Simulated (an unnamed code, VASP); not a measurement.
# LiBeF3: VASP beside the unnamed code, part 3 of 3

Aim: how closely do two programs agree when they are given the same cell, functional and k mesh? The cell is generated by rule, not measured, and may not be a known phase. The cell is taken from a series of runs on this material, whose earlier steps may have relaxed, scaled, displaced or heated it; both programs get it as it stands.

VASP 6.6.1 and the unnamed code.

So far: Set-up; the unnamed code: zone-centre phonons, PBE; VASP: zone-centre phonons, PBE.

### Step 3. VASP: zone-centre phonons, PBE (continued)

Level of this step: PBE; plane waves and PAW (Li_sv, Be, F); invented cell (VASP).

Numbers of over 12 decimals in the logs are rounded to 6 here.

Parts of OUTCAR (step 3):

```text
ion  position               nearest neighbor table
   1  0.761  0.761  0.761-   5 1.80   4 1.80   3 1.80
   2  0.414  0.414  0.414-   5 1.48   4 1.48   3 1.48
   3  0.566  0.114  0.566-   2 1.48   1 1.80
   4  0.114  0.566  0.566-   2 1.48   1 1.80
   5  0.566  0.566  0.114-   2 1.48   1 1.80

  LATTYP: Found a trigonal (rhomboedric) cell.
 ALAT       =     4.8860350928
 COS(alpha) =     0.3287035862

 Subroutine GETGRP returns: Found  6 space group operations
 (whereof  6 operations were pure point group operations)

The static configuration has the point symmetry C_3v.

 Found     32 irreducible k-points:

   k-points           NKPTS =     32   k-points in BZ     NKDIM =     32   number of bands    NBANDS=     19

   dimension x,y,z NGX =    48 NGY =   48 NGZ =   48
   dimension x,y,z NGXF=    96 NGYF=   96 NGZF=   96

   ENCUT  =  750.0 eV  55.12 Ry    7.42 a.u.  10.91 10.91 10.91*2*pi/ulx,y,z

   NELECT =      26.0000    total number of electrons

 k-points in reciprocal lattice and weights: Automatic mesh
   0.00000000  0.00000000  0.00000000       0.005
   0.16666667  0.00000000  0.00000000       0.028
   0.33333333  0.00000000  0.00000000       0.028
   0.50000000  0.00000000  0.00000000       0.014
   0.16666667  0.16666667  0.00000000       0.028
   0.33333333  0.16666667  0.00000000       0.056
   0.50000000  0.16666667  0.00000000       0.056
  -0.33333333  0.16666667 -0.00000000       0.056
  -0.16666667  0.16666667  0.00000000       0.028
[...]
-0.33333333  0.50000000  0.33333333       0.028
   0.50000000  0.50000000  0.50000000       0.005

 average (electrostatic) potential at core
       1 -65.4372       2 -41.0192       3 -81.5011       4 -81.5011       5 -81.5011

  Total       -0.1096550     -0.1096550     -0.1395628      0.0000000     -0.0000000     -0.0000000
  in kB       -1.7427707     -1.7427707     -2.2181025      0.0000000     -0.0000000     -0.0000000
  external PRESSURE =      -1.9012146 kB  Pullay stress =       0.0000000 kB

  energy-cutoff  :      750.00
  volume of cell :      100.81
      direct lattice vectors                 reciprocal lattice vectors
     2.830731956  1.634323857  3.631704979     0.176632761  0.101978972  0.091784254
    -2.830731956  1.634323857  3.631704979    -0.176632761  0.101978972  0.091784254
[...]
2    -0.28743    -0.80486     0.00233
    3    -0.00212    -0.00122    -0.61406
 ion    5
    1    -0.63891     0.00000     0.00000
    2     0.00000    -1.30270    -0.00466
    3     0.00000     0.00245    -0.61406

 Eigenvectors and eigenvalues of the dynamical matrix
 ----------------------------------------------------

   1 f  =   30.394416 THz   190.973746 2PiTHz 1013.848579 cm-1   125.701147 meV
             X         Y         Z           dx          dy          dz
      0.000000  0.000000  8.288573     0.007630    0.000000   -0.000000
      0.000000  0.000000  4.513616    -0.881568   -0.000000   -0.000000
      1.279296 -0.738602  4.529695     0.292668   -0.159989    0.004153
     -1.279296 -0.738602  4.529695     0.292668    0.159989   -0.004153
      0.000000  1.477204  4.529695     0.015559    0.000000    0.000000

   2 f  =   30.394416 THz   190.973746 2PiTHz 1013.848579 cm-1   125.701147 meV
             X         Y         Z           dx          dy          dz
      0.000000  0.000000  8.288573     0.000000   -0.007630   -0.000000
      0.000000  0.000000  4.513616    -0.000000    0.881568   -0.000000
      1.279296 -0.738602  4.529695     0.159989   -0.107929    0.002398
     -1.279296 -0.738602  4.529695    -0.159989   -0.107929    0.002398
      0.000000  1.477204  4.529695     0.000000   -0.385038   -0.004796

   3 f  =   19.444237 THz   122.171742 2PiTHz  648.589920 cm-1    80.414865 meV
             X         Y         Z           dx          dy          dz
      0.000000  0.000000  8.288573     0.000000    0.000000   -0.037240
      0.000000  0.000000  4.513616    -0.000000   -0.000000   -0.036447
      1.279296 -0.738602  4.529695     0.499137   -0.288177    0.015636
     -1.279296 -0.738602  4.529695    -0.499137   -0.288177    0.015636
      0.000000  1.477204  4.529695     0.000000    0.576354    0.015636

   4 f  =   17.253268 THz   108.405482 2PiTHz  575.507086 cm-1    71.353753 meV
             X         Y         Z           dx          dy          dz
      0.000000  0.000000  8.288573     0.893977   -0.000002   -0.000000
      0.000000  0.000000  4.513616    -0.201073    0.000000    0.000000
      1.279296 -0.738602  4.529695    -0.225872    0.164469   -0.019467
     -1.279296 -0.738602  4.529695    -0.225871   -0.164469    0.019467
      0.000000  1.477204  4.529695     0.058998    0.000001    0.000000

   5 f  =   17.253268 THz   108.405482 2PiTHz  575.507086 cm-1    71.353753 meV
             X         Y         Z           dx          dy          dz
      0.000000  0.000000  8.288573     0.000002    0.893977    0.000000
      0.000000  0.000000  4.513616    -0.000000   -0.201073    0.000000
      1.279296 -0.738602  4.529695     0.164469   -0.035958    0.011239
     -1.279296 -0.738602  4.529695    -0.164470   -0.035959    0.011239
      0.000000  1.477204  4.529695     0.000000   -0.320828   -0.022478

   6 f  =   13.046959 THz    81.976463 2PiTHz  435.199715 cm-1    53.957864 meV
             X         Y         Z           dx          dy          dz
      0.000000  0.000000  8.288573     0.000000    0.000000    0.074765
      0.000000  0.000000  4.513616     0.000000    0.000000   -0.934740
      1.279296 -0.738602  4.529695    -0.020349    0.011748    0.199177
     -1.279296 -0.738602  4.529695     0.020349    0.011748    0.199177
      0.000000  1.477204  4.529695    -0.000000   -0.023497    0.199177

   7 f  =    8.612971 THz    54.116894 2PiTHz  287.297793 cm-1    35.620370 meV
             X         Y         Z           dx          dy          dz
      0.000000  0.000000  8.288573     0.328644    0.000008    0.000000
      0.000000  0.000000  4.513616     0.244300    0.000006    0.000000
      1.279296 -0.738602  4.529695     0.138007   -0.444123   -0.025599
     -1.279296 -0.738602  4.529695     0.138028    0.444105    0.025599
      0.000000  1.477204  4.529695    -0.631211    0.000009   -0.000001

   8 f  =    8.612971 THz    54.116894 2PiTHz  287.297793 cm-1    35.620370 meV
             X         Y         Z           dx          dy          dz
      0.000000  0.000000  8.288573    -0.000008    0.328644   -0.000000
      0.000000  0.000000  4.513616    -0.000006    0.244300    0.000000
      1.279296 -0.738602  4.529695    -0.444117   -0.374791    0.014780
     -1.279296 -0.738602  4.529695     0.444111   -0.374812    0.014779
      0.000000  1.477204  4.529695     0.000015    0.394427   -0.029559

   9 f  =    5.438327 THz    34.170016 2PiTHz  181.403061 cm-1    22.491103 meV
             X         Y         Z           dx          dy          dz
      0.000000  0.000000  8.288573    -0.000000    0.000000    0.950189
      0.000000  0.000000  4.513616    -0.000000    0.000000   -0.038897
      1.279296 -0.738602  4.529695     0.021168   -0.012222   -0.176857
     -1.279296 -0.738602  4.529695    -0.021168   -0.012222   -0.176857
      0.000000  1.477204  4.529695     0.000000    0.024443   -0.176857

  10 f  =    1.789937 THz    11.246503 2PiTHz   59.705856 cm-1     7.402579 meV
             X         Y         Z           dx          dy          dz
      0.000000  0.000000  8.288573    -0.030102   -0.000925    0.000000
      0.000000  0.000000  4.513616    -0.001104   -0.000034    0.000000
      1.279296 -0.738602  4.529695     0.014041    0.011451   -0.693350
     -1.279296 -0.738602  4.529695     0.013387   -0.009852    0.718395
      0.000000  1.477204  4.529695     0.032163    0.000232   -0.025044

  11 f  =    1.789937 THz    11.246503 2PiTHz   59.705856 cm-1     7.402579 meV
             X         Y         Z           dx          dy          dz
      0.000000  0.000000  8.288573     0.000925   -0.030102    0.000000
      0.000000  0.000000  4.513616     0.000034   -0.001104    0.000000
      1.279296 -0.738602  4.529695     0.010230    0.025686    0.429225
     -1.279296 -0.738602  4.529695    -0.011073    0.026340    0.385847
      0.000000  1.477204  4.529695    -0.000988    0.007564   -0.815071

  12 f  =    0.264360 THz     1.661025 2PiTHz    8.818109 cm-1     1.093306 meV
             X         Y         Z           dx          dy          dz
      0.000000  0.000000  8.288573    -0.000000    0.000000   -0.000000
      0.000000  0.000000  4.513616    -0.000000    0.000000   -0.000000
      1.279296 -0.738602  4.529695    -0.288675   -0.500000   -0.000000
     -1.279296 -0.738602  4.529695    -0.288675    0.500000   -0.000000
      0.000000  1.477204  4.529695     0.577350    0.000000   -0.000000

  13 f/i=    0.055899 THz     0.351224 2PiTHz    1.864591 cm-1     0.231180 meV
             X         Y         Z           dx          dy          dz
      0.000000  0.000000  8.288573    -0.000000   -0.000000   -0.300272
      0.000000  0.000000  4.513616    -0.000000   -0.000000   -0.351311
      1.279296 -0.738602  4.529695     0.000015   -0.000009   -0.511995
     -1.279296 -0.738602  4.529695    -0.000015   -0.000009   -0.511995
      0.000000  1.477204  4.529695    -0.000000    0.000017   -0.511995

  14 f/i=    0.126344 THz     0.793843 2PiTHz    4.214384 cm-1     0.522517 meV
             X         Y         Z           dx          dy          dz
      0.000000  0.000000  8.288573     0.040472   -0.300325    0.000000
      0.000000  0.000000  4.513616     0.046786   -0.347180    0.000000
      1.279296 -0.738602  4.529695     0.066675   -0.507622    0.010517
     -1.279296 -0.738602  4.529695     0.069720   -0.508032    0.006537
      0.000000  1.477204  4.529695     0.068553   -0.505190   -0.017054

  15 f/i=    0.126344 THz     0.793843 2PiTHz    4.214384 cm-1     0.522517 meV
             X         Y         Z           dx          dy          dz
      0.000000  0.000000  8.288573    -0.300325   -0.040472    0.000000
      0.000000  0.000000  4.513616    -0.347180   -0.046786    0.000000
      1.279296 -0.738602  4.529695    -0.506274   -0.069957   -0.013620
     -1.279296 -0.738602  4.529695    -0.505864   -0.066912    0.015918
      0.000000  1.477204  4.529695    -0.508706   -0.068079   -0.002298

 MACROSCOPIC STATIC DIELECTRIC TENSOR IONIC CONTRIBUTION
 ------------------------------------------------------
           0.878022     0.000000    -0.000000
          -0.000000     0.878022     0.000000
          -0.000000     0.000000     2.202025
 ------------------------------------------------------

 ELASTIC MODULI CONTR FROM IONIC RELAXATION (kBar)
 Direction    XX          YY          ZZ          XY          YZ          ZX
 --------------------------------------------------------------------------------
 XX        -627.2985     56.6103    -12.3315     -0.0000     12.0756     -0.0000
 YY          56.6103   -627.2985    -12.3315      0.0000    -12.0756      0.0000
 ZZ         -12.3315    -12.3315     -7.0036     -0.0000     -0.0000     -0.0000
 XY          -0.0000     -0.0000     -0.0000   -341.9916     -0.0000     11.9628
 YZ          12.0756    -12.0756     -0.0000     -0.0000     -1.1732      0.0000
 ZX           0.0000     -0.0000      0.0000     11.9628      0.0000     -1.1740
 --------------------------------------------------------------------------------

 PIEZOELECTRIC TENSOR IONIC CONTR  for field in x, y, z        (C/m^2)
          XX          YY          ZZ          XY          YZ          ZX
  --------------------------------------------------------------------------------
  x    -0.00000    -0.00000     0.00000     0.10742    -0.00000    -0.01731
  y     0.10742    -0.10742    -0.00000    -0.00000    -0.01740    -0.00000
  z    -0.21775    -0.21775    -0.08069    -0.00000     0.00000    -0.00000
```

### Step 4. Comparison

Known differences besides the potentials themselves: fixed occupations in the unnamed code, narrow Gaussian smearing in VASP; the cutoff is 420 eV in the unnamed code and 750 eV in VASP. Total energies have different zeros and are not compared.

Compared:

| quantity | unnamed code | VASP | difference |
| --- | --- | --- | --- |
| ε∞ xx | 1.48 | 1.48 | +0.10 % |
| ε∞ yy | 1.48 | 1.48 | +0.10 % |
| ε∞ zz | 1.42 | 1.42 | +0.10 % |
| Born charge of Li1 (mean of the diagonal) (e) | 1.00 | 1.00 | 0.00 |
| Born charge of Be2 (mean of the diagonal) (e) | 1.56 | 1.56 | 0.00 |
| Born charge of F3 (mean of the diagonal) (e) | -0.85 | -0.85 | 0.00 |
| optical mode 1 (cm⁻¹) | 14.3 | 8.8 | +5.5 |
| optical mode 2 to 3 (cm⁻¹) | 57.5 | 59.7 | -3.61 % |
| optical mode 4 (cm⁻¹) | 175.6 | 181.4 | -3.19 % |
| optical mode 5 to 6 (cm⁻¹) | 284.7 | 287.3 | -0.91 % |
| optical mode 7 (cm⁻¹) | 436.5 | 435.2 | +0.30 % |
| optical mode 8 to 9 (cm⁻¹) | 558.7 | 575.5 | -2.93 % |
| optical mode 10 (cm⁻¹) | 652.5 | 648.6 | +0.60 % |
| optical mode 11 to 12 (cm⁻¹) | 1027.6 | 1013.8 | +1.36 % |

Modes are paired by rising frequency, not by their patterns, so a pair may set unlike modes beside each other; they are those without the splitting of longitudinal modes.

### Step 5. Results

```json
{"r.m.s. difference of the optical zone-centre modes, each program's sorted by frequency (zone-centre phonons, PBE)": "9.3 cm⁻¹", "difference in optical mode 2 to 3 (zone-centre phonons, PBE)": "-3.6 %"}
```

What this shows: The r.m.s. difference of the optical zone-centre modes, each program's sorted by frequency is 9.3 cm⁻¹ (zone-centre phonons, PBE). Among the rows given in per cent, the largest difference of the zone-centre phonons, PBE pair is in optical mode 2 to 3, -3.6 %. Such differences can come from data sets, numerical settings and the points named under the comparisons, not from the functional's error against experiment.

Run times and hardware (PBE, LiBeF3, 5 atoms, k-mesh 6×6×6), on shared hosts:

| program | run | cutoff | hardware | wall time |
| --- | --- | --- | --- | --- |
| VASP | DFPT phonons and dielectric response | 750 eV | 2 MPI ranks of Intel Xeon Platinum 8488C (Sapphire Rapids) | not given |
| unnamed code | DFPT phonons | 420 eV | 4 threads of Arm Neoverse V1 | 58 s |

[Lines on the potential files, build, host, timing and source positions are cut from VASP's logs without a mark.]

[Logs are printed without paths, hosts, clocks, repeated set-up lines and the standing remarks that a program may print on its own settings, such as how far it seeks lower states.]

[Hosts, paths, dates, database ids (printed as entryN), source tags and the programs' standing remarks are cut or masked in the printed files.]

[VASP runs that did not converge can be left out without a line of their own.]
